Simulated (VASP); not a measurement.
Level of theory: PBE GGA, VASP's PBE PAW potentials (set 64) (plane waves; VASP 6.6.1).

VASP input:

KPOINTS:
```
Automatic
0
Gamma
7 7 7
```

POSCAR:
```
CaB6
4.1477460
  1.0000000772   0.0000000000   0.0000000000
  0.0000000000   1.0000000772   0.0000000000
  0.0000000000   0.0000000000   1.0000000772
Ca B
1 6
Cart
  0.0000000000   0.0000000000   1.0000000772
  0.7982383352   0.5000000386   0.5000000386
  0.5000000386   0.2017617421   0.5000000386
  0.5000000386   0.7982383352   0.5000000386
  0.2017617421   0.5000000386   0.5000000386
  0.5000000386   0.5000000386   0.7982383352
  0.5000000386   0.5000000386   0.2017617421
```

**INCAR**
```
# general
SYSTEM   = CaB6
PREC     = Accurate
ENCUT    = 520
LREAL    = .FALSE.
LASPH    = .TRUE.

# electronic loop
EDIFF    = 1E-8
NELM     = 100
ALGO     = Normal

# smearing
ISMEAR   = 0
SIGMA    = 0.01

# functional
GGA      = PE

# ions
IBRION   = 8
NSW      = 1

# output
LWAVE    = .FALSE.
LCHARG   = .FALSE.

# other
LEPSILON = .TRUE.
```

POTCAR, in this order: Ca_sv B (PBE.64 set). Program: vasp_std.

The run wrote:

OUTCAR:
```
 ion  position               nearest neighbor table
   1  0.000  0.000  0.000-
   2  0.798  0.500  0.500-   5 1.67   4 1.75   3 1.75   6 1.75   7 1.75
   3  0.500  0.202  0.500-   4 1.67   2 1.75   5 1.75   6 1.75   7 1.75
   4  0.500  0.798  0.500-   3 1.67   2 1.75   5 1.75   6 1.75   7 1.75
   5  0.202  0.500  0.500-   2 1.67   3 1.75   4 1.75   6 1.75   7 1.75
   6  0.500  0.500  0.798-   7 1.67   3 1.75   4 1.75   5 1.75   2 1.75
   7  0.500  0.500  0.202-   6 1.67   3 1.75   4 1.75   5 1.75   2 1.75
  LATTYP: Found a simple cubic cell.
 ALAT       =     4.1477463204
 Subroutine PRICEL returns:
 Original cell was already a primitive cell.
 Subroutine GETGRP returns: Found 48 space group operations
The static configuration has the point symmetry O_h .
The dynamic configuration has the point symmetry O_h .
 Subroutine INISYM returns: Found 48 space group operations
 Subroutine IBZKPT returns following result:
 Found     20 irreducible k-points:

 Following reciprocal coordinates:
            Coordinates               Weight
  0.000000  0.000000  0.000000      1.000000
  0.142857  0.000000  0.000000      6.000000
  0.285714  0.000000  0.000000      6.000000
  0.428571  0.000000  0.000000      6.000000
...
```

### OSZICAR
```
...
RMM:  14    -0.146684581011E+01    0.12023E-05    0.22225E-05  3349   0.501E-03    0.907E-05
RMM:  15    -0.146684727787E+01   -0.14678E-05    0.15111E-05  3249   0.442E-03    0.778E-05
RMM:  16    -0.146684869002E+01   -0.14122E-05    0.20989E-05  3182   0.417E-03    0.239E-05
RMM:  17    -0.146684884433E+01   -0.15431E-06    0.59443E-06  3019   0.400E-03    0.339E-05
RMM:  18    -0.146684970911E+01   -0.86478E-06    0.16600E-05  3113   0.394E-03    0.174E-05
RMM:  19    -0.146684977539E+01   -0.66280E-07    0.15253E-05  2870   0.389E-03    0.106E-05
RMM:  20    -0.146684937037E+01    0.40502E-06    0.14513E-05  2770   0.385E-03    0.912E-06
 Linear response DOF=           3
 Linear response progress:
  Degree of freedom:   1/  3
       N       E                     dE             d eps       ncg     rms          rms(c)
RMM:   1    -0.459874658506E+00   -0.45987E+00    0.61459E-01  1658   0.108E+01
RMM:   2    -0.419615425255E+00    0.40259E-01   -0.96240E-02  2316   0.224E+00    0.218E-01
RMM:   3    -0.420660076041E+00   -0.10447E-02   -0.24362E-02  2805   0.689E-01    0.159E-01
RMM:   4    -0.421575506482E+00   -0.91543E-03   -0.49354E-03  3265   0.274E-01    0.918E-02
RMM:   5    -0.421637966950E+00   -0.62460E-04   -0.61121E-04  3119   0.124E-01    0.125E-02
RMM:   6    -0.421696721810E+00   -0.58755E-04   -0.19172E-04  3287   0.526E-02    0.125E-02
RMM:   7    -0.421708906704E+00   -0.12185E-04   -0.42903E-05  3233   0.266E-02    0.782E-03
RMM:   8    -0.421694320930E+00    0.14586E-04   -0.28782E-05  3289   0.175E-02    0.318E-03
RMM:   9    -0.421694782503E+00   -0.46157E-06   -0.20842E-05  3552   0.118E-02    0.186E-03
RMM:  10    -0.421694617602E+00    0.16490E-06   -0.18619E-05  3515   0.940E-03    0.202E-04
RMM:  11    -0.421695994997E+00   -0.13774E-05   -0.15405E-05  3509   0.756E-03    0.252E-04
RMM:  12    -0.421697097261E+00   -0.11023E-05   -0.12082E-05  3583   0.647E-03    0.156E-04
RMM:  13    -0.421698510260E+00   -0.14130E-05   -0.94941E-06  3420   0.566E-03    0.836E-05
RMM:  14    -0.421698335039E+00    0.17522E-06   -0.75058E-06  3550   0.499E-03    0.697E-05
RMM:  15    -0.421699250044E+00   -0.91500E-06   -0.56921E-06  3430   0.447E-03    0.233E-05
RMM:  16    -0.421699933015E+00   -0.68297E-06   -0.45640E-06  3533   0.401E-03    0.201E-05
RMM:  17    -0.421699919777E+00    0.13239E-07   -0.34592E-06  3671   0.363E-03    0.363E-05
RMM:  18    -0.421699998153E+00   -0.78376E-07   -0.31600E-06  3714   0.332E-03    0.607E-05
RMM:  19    -0.421699942152E+00    0.56000E-07   -0.23455E-06  3638   0.306E-03    0.841E-05
RMM:  20    -0.421700097126E+00   -0.15497E-06   -0.25641E-06  3705   0.284E-03    0.967E-05
RMM:  21    -0.421700114714E+00   -0.17588E-07   -0.20040E-06  3763   0.265E-03    0.108E-04
RMM:  22    -0.421700272940E+00   -0.15823E-06   -0.20252E-06  3648   0.250E-03    0.111E-04
RMM:  23    -0.421700302907E+00   -0.29967E-07   -0.16201E-06  3775   0.236E-03    0.118E-04
RMM:  24    -0.421700373984E+00   -0.71077E-07   -0.15930E-06  3794   0.225E-03    0.125E-04
 Linear response progress:
  Degree of freedom:   2/  3
       N       E                     dE             d eps       ncg     rms          rms(c)
RMM:   1    -0.561454178593E-01   -0.56145E-01    0.40800E-02  3363   0.131E+00
RMM:   2    -0.511908595333E-01    0.49546E-02   -0.47533E-03  2656   0.365E-01    0.212E-01
RMM:   3    -0.507593309321E-01    0.43153E-03   -0.40495E-03  2501   0.291E-01    0.939E-02
RMM:   4    -0.511727961048E-01   -0.41347E-03   -0.80255E-04  2719   0.134E-01    0.369E-02
RMM:   5    -0.512921842391E-01   -0.11939E-03   -0.60644E-05  2715   0.595E-02    0.102E-02
RMM:   6    -0.513871525730E-01   -0.94968E-04   -0.48599E-05  3212   0.238E-02    0.250E-03
RMM:   7    -0.513859353268E-01    0.12172E-05   -0.18741E-05  3328   0.110E-02    0.735E-04
RMM:   8    -0.513886993237E-01   -0.27640E-05    0.13421E-05  3462   0.491E-03    0.358E-04
RMM:   9    -0.513880118061E-01    0.68752E-06    0.23682E-06  3623   0.245E-03    0.206E-04
RMM:  10    -0.513890771699E-01   -0.10654E-05    0.47052E-06  3512   0.144E-03    0.573E-05
RMM:  11    -0.513889888593E-01    0.88311E-07    0.36729E-06  3612   0.911E-04    0.395E-05
RMM:  12    -0.513890985802E-01   -0.10972E-06    0.24359E-06  3679   0.669E-04    0.120E-05
RMM:  13    -0.513891539193E-01   -0.55339E-07    0.33116E-06  3728   0.548E-04    0.616E-06
RMM:  14    -0.513891348313E-01    0.19088E-07    0.31692E-06  3702   0.495E-04    0.236E-06
RMM:  15    -0.513891497481E-01   -0.14917E-07    0.25555E-06  3772   0.471E-04    0.102E-06
RMM:  16    -0.513891531354E-01   -0.33873E-08    0.30285E-06  3641   0.459E-04    0.379E-07
RMM:  17    -0.513891296452E-01    0.23490E-07    0.32551E-06  3573   0.454E-04    0.785E-07
RMM:  18    -0.513891478423E-01   -0.18197E-07    0.27835E-06  3399   0.452E-04    0.330E-07
RMM:  19    -0.513891352927E-01    0.12550E-07    0.35501E-06  3354   0.451E-04    0.200E-07
RMM:  20    -0.513891473353E-01   -0.12043E-07    0.27182E-06  3308   0.450E-04    0.941E-08
 Linear response progress:
  Degree of freedom:   3/  3
       N       E                     dE             d eps       ncg     rms          rms(c)
RMM:   1    -0.495165269542E-01   -0.49517E-01    0.14749E-02  8671   0.118E+00
RMM:   2    -0.454256605081E-01    0.40909E-02   -0.50506E-03  6703   0.333E-01    0.145E-01
RMM:   3    -0.451500353464E-01    0.27563E-03   -0.15391E-03  6428   0.175E-01    0.721E-02
RMM:   4    -0.454705251779E-01   -0.32049E-03   -0.70729E-04  6773   0.112E-01    0.186E-02
RMM:   5    -0.454936862109E-01   -0.23161E-04   -0.88412E-05  7032   0.440E-02    0.604E-03
RMM:   6    -0.455409526671E-01   -0.47266E-04   -0.33974E-05  7356   0.227E-02    0.384E-03
RMM:   7    -0.455035092321E-01    0.37443E-04   -0.10658E-05  7622   0.121E-02    0.408E-04
RMM:   8    -0.455067384417E-01   -0.32292E-05   -0.67070E-06  8610   0.485E-03    0.160E-04
RMM:   9    -0.455069554332E-01   -0.21699E-06   -0.17532E-06  9133   0.220E-03    0.878E-05
RMM:  10    -0.455075223590E-01   -0.56693E-06   -0.10062E-06  8961   0.125E-03    0.720E-05
RMM:  11    -0.455071819014E-01    0.34046E-06   -0.50713E-07  9023   0.833E-04    0.311E-05
RMM:  12    -0.455072604027E-01   -0.78501E-07   -0.69267E-07  8976   0.625E-04    0.157E-05
RMM:  13    -0.455073198983E-01   -0.59496E-07   -0.31846E-07  9074   0.514E-04    0.371E-06
RMM:  14    -0.455072838385E-01    0.36060E-07   -0.37826E-07  9289   0.463E-04    0.367E-06
RMM:  15    -0.455072843557E-01   -0.51720E-09   -0.31919E-07  8914   0.441E-04    0.186E-06
RMM:  16    -0.455072795856E-01    0.47701E-08   -0.37229E-07  8862   0.431E-04    0.148E-06
RMM:  17    -0.455072805090E-01   -0.92338E-09   -0.30547E-07  8955   0.425E-04    0.948E-07
RMM:  18    -0.455072798658E-01    0.64327E-09   -0.31439E-07  8654   0.422E-04    0.118E-06
RMM:  19    -0.455072802108E-01   -0.34505E-09   -0.34368E-07  8459   0.420E-04    0.166E-06
RMM:  20    -0.455072809656E-01   -0.75479E-09   -0.27371E-07  8692   0.420E-04    0.317E-07
RMM:  21    -0.455072804922E-01    0.47339E-09   -0.29670E-07  8405   0.419E-04    0.227E-07
RMM:  22    -0.455072802951E-01    0.19714E-09   -0.30733E-07  8315   0.419E-04    0.187E-07
RMM:  23    -0.455072800914E-01    0.20366E-09   -0.31119E-07  8428   0.419E-04    0.266E-07
RMM:  24    -0.455072795003E-01    0.59116E-09   -0.31620E-07  8513   0.419E-04    0.539E-07
RMM:  25    -0.455072796541E-01   -0.15380E-09   -0.31271E-07  8347   0.419E-04    0.682E-07
RMM:  26    -0.455072793535E-01    0.30057E-09   -0.33464E-07  8301   0.419E-04    0.697E-07
RMM:  27    -0.455072795791E-01   -0.22560E-09   -0.28381E-07  8275   0.419E-04    0.683E-07
RMM:  28    -0.455072793893E-01    0.18982E-09   -0.30852E-07  8307   0.419E-04    0.679E-07
 Linear response finished
```

OUTCAR:
```
------------------------ aborting loop because EDIFF is reached ----------------------------------------

 HEAD OF MICROSCOPIC STATIC DIELECTRIC TENSOR (INDEPENDENT PARTICLE, excluding Hartree and local field effects)
 ------------------------------------------------------
           8.800616    -0.000000     0.000000
           0.000000     8.800616     0.000000
          -0.000000     0.000000     8.800616
 ------------------------------------------------------

 MACROSCOPIC STATIC DIELECTRIC TENSOR (including local field effects in DFT)
 ------------------------------------------------------
           8.011528     0.000000     0.000000
           0.000000     8.011528    -0.000000
          -0.000000    -0.000000     8.011528
 ------------------------------------------------------

 PIEZOELECTRIC TENSOR (including local field effects)  for field in x, y, z        (e  Angst)
          XX          YY          ZZ          XY          YZ          ZX
  --------------------------------------------------------------------------------
  x     0.00000     0.00000     0.00000     0.00000     0.00000     0.00000
  y     0.00000     0.00000     0.00000     0.00000     0.00000     0.00000
  z     0.00000     0.00000     0.00000     0.00000     0.00000     0.00000

 PIEZOELECTRIC TENSOR (including local field effects)  for field in x, y, z        (C/m^2)
          XX          YY          ZZ          XY          YZ          ZX
  --------------------------------------------------------------------------------
  x     0.00000     0.00000     0.00000     0.00000     0.00000     0.00000
  y     0.00000     0.00000     0.00000     0.00000     0.00000     0.00000
  z     0.00000     0.00000     0.00000     0.00000     0.00000     0.00000

 BORN EFFECTIVE CHARGES (including local field effects) (in |e|, cummulative output)
 ---------------------------------------------------------------------------------
 ion    1
    1     2.87246     0.00000    -0.00000
    2    -0.00000     2.87246    -0.00000
    3     0.00000     0.00000     2.87246
 ion    2
    1    -0.11988     0.00000     0.00000
    2    -0.00000    -0.65818     0.00000
    3    -0.00000     0.00000    -0.65818
 ion    3
    1    -0.65818     0.00000    -0.00000
    2    -0.00000    -0.11988    -0.00000
    3    -0.00000    -0.00000    -0.65818
 ion    4
    1    -0.65818    -0.00000     0.00000
    2    -0.00000    -0.11988    -0.00000
    3    -0.00000     0.00000    -0.65818
 ion    5
    1    -0.11988     0.00000     0.00000
    2    -0.00000    -0.65818     0.00000
    3     0.00000    -0.00000    -0.65818
 ion    6
    1    -0.65818     0.00000     0.00000
    2    -0.00000    -0.65818    -0.00000
    3     0.00000     0.00000    -0.11988
 ion    7
    1    -0.65818     0.00000    -0.00000
    2    -0.00000    -0.65818    -0.00000
    3     0.00000     0.00000    -0.11988

   1 f  =   35.861148 THz   225.322238 2PiTHz 1196.199135 cm-1   148.309724 meV
             X         Y         Z           dx          dy          dz
      0.000000  0.000000  0.000000    -0.000000    0.000000    0.000000
      3.310890  2.073873  2.073873    -0.408248   -0.000000    0.000000
      2.073873  0.836856  2.073873    -0.000000    0.408248    0.000000
      2.073873  3.310890  2.073873     0.000000   -0.408248    0.000000
      0.836856  2.073873  2.073873     0.408248    0.000000    0.000000
      2.073873  2.073873  3.310890    -0.000000    0.000000   -0.408248
      2.073873  2.073873  0.836856     0.000000   -0.000000    0.408248

   2 f  =   33.747347 THz   212.040836 2PiTHz 1125.690331 cm-1   139.567750 meV
             X         Y         Z           dx          dy          dz
      0.000000  0.000000  0.000000    -0.000000    0.000000    0.000000
      3.310890  2.073873  2.073873     0.500000   -0.000000   -0.000000
      2.073873  0.836856  2.073873    -0.000000    0.500000    0.000000
      2.073873  3.310890  2.073873    -0.000000   -0.500000   -0.000000
      0.836856  2.073873  2.073873    -0.500000   -0.000000    0.000000
      2.073873  2.073873  3.310890     0.000000   -0.000000   -0.000000
      2.073873  2.073873  0.836856    -0.000000    0.000000    0.000000

   3 f  =   33.747347 THz   212.040836 2PiTHz 1125.690331 cm-1   139.567750 meV
             X         Y         Z           dx          dy          dz
      0.000000  0.000000  0.000000    -0.000000    0.000000    0.000000
      3.310890  2.073873  2.073873    -0.288675   -0.000000    0.000000
      2.073873  0.836856  2.073873    -0.000000    0.288675    0.000000
      2.073873  3.310890  2.073873     0.000000   -0.288675    0.000000
      0.836856  2.073873  2.073873     0.288675   -0.000000    0.000000
      2.073873  2.073873  3.310890    -0.000000    0.000000    0.577350
      2.073873  2.073873  0.836856     0.000000   -0.000000   -0.577350

   4 f  =   26.270927 THz   165.065101 2PiTHz  876.303792 cm-1   108.647774 meV
             X         Y         Z           dx          dy          dz
      0.000000  0.000000  0.000000    -0.011209    0.002868   -0.000000
      3.310890  2.073873  2.073873    -0.555628   -0.072474    0.000000
      2.073873  0.836856  2.073873     0.283283    0.142150    0.000000
      2.073873  3.310890  2.073873     0.283283    0.142150    0.000000
      0.836856  2.073873  2.073873    -0.555628   -0.072474   -0.000000
      2.073873  2.073873  3.310890     0.283283   -0.072474   -0.000000
      2.073873  2.073873  0.836856     0.283283   -0.072474    0.000000

   5 f  =   26.270927 THz   165.065101 2PiTHz  876.303792 cm-1   108.647774 meV
             X         Y         Z           dx          dy          dz
      0.000000  0.000000  0.000000    -0.002842   -0.011109   -0.001537
      3.310890  2.073873  2.073873    -0.140890    0.280773    0.038839
      2.073873  0.836856  2.073873     0.071832   -0.550705    0.038839
      2.073873  3.310890  2.073873     0.071832   -0.550705    0.038839
      0.836856  2.073873  2.073873    -0.140890    0.280773    0.038839
      2.073873  2.073873  3.310890     0.071832    0.280773   -0.076178
      2.073873  2.073873  0.836856     0.071832    0.280773   -0.076178
...
```
(Selected blocks of OUTCAR.)

OUTCAR:
```
 val. band max:        4.6527705281   @ k =   0.4286   0.0000   0.0000

 cond. band min:       4.6812515993   @ k =   0.4286   0.0000   0.0000


 Fermi energy:         4.6670110638

 k-point     1 :       0.0000    0.0000    0.0000
  band No.  band energies     occupation
      1     -36.5061      2.00000
      2     -17.4906      2.00000
      3     -17.4906      2.00000
      4     -17.4906      2.00000
      5      -9.7986      2.00000
      6      -2.2208      2.00000
      7      -1.9474      2.00000
      8      -1.9474      2.00000
      9      -1.9474      2.00000
     10      -0.6545      2.00000
     11      -0.6545      2.00000
     12       4.3170      2.00000
     13       4.3170      2.00000
     14       4.3170      2.00000
     15       7.4699      0.00000
     16       7.4699      0.00000
     17       7.4699      0.00000
     18       8.0190      0.00000

 k-point     2 :       0.1429    0.0000    0.0000
  band No.  band energies     occupation
      1     -36.5056      2.00000
      2     -17.5016      2.00000
      3     -17.4893      2.00000
      4     -17.4893      2.00000
      5      -9.7328      2.00000
      6      -3.1445      2.00000
      7      -1.8825      2.00000
      8      -1.8825      2.00000
      9      -1.7016      2.00000
     10      -0.5898      2.00000
     11       0.2466      2.00000
     12       3.7803      2.00000
     13       3.7803      2.00000
     14       4.3811      2.00000
     15       6.3587      0.00000
     16       8.0125      0.00000
     17       8.0125      0.00000
     18       8.1602      0.00000

 k-point     3 :       0.2857    0.0000    0.0000
  band No.  band energies     occupation
      1     -36.5047      2.00000
      2     -17.5263      2.00000
      3     -17.4865      2.00000
      4     -17.4865      2.00000
      5      -9.5722      2.00000
      6      -4.1407      2.00000
      7      -1.7201      2.00000
      8      -1.7201      2.00000
      9      -1.5667      2.00000
...
```

The 7×7×7 mesh skips X (0.5, 0, 0), where the band edges of CaB6 lie. The small gap between the printed band edges therefore belongs to this mesh and isn't the PBE gap, and the dielectric tensor and Born charges, which rest on it, aren't converged in the k-mesh.

The compound is CaB6 in the cab6 structure. It was relaxed first.
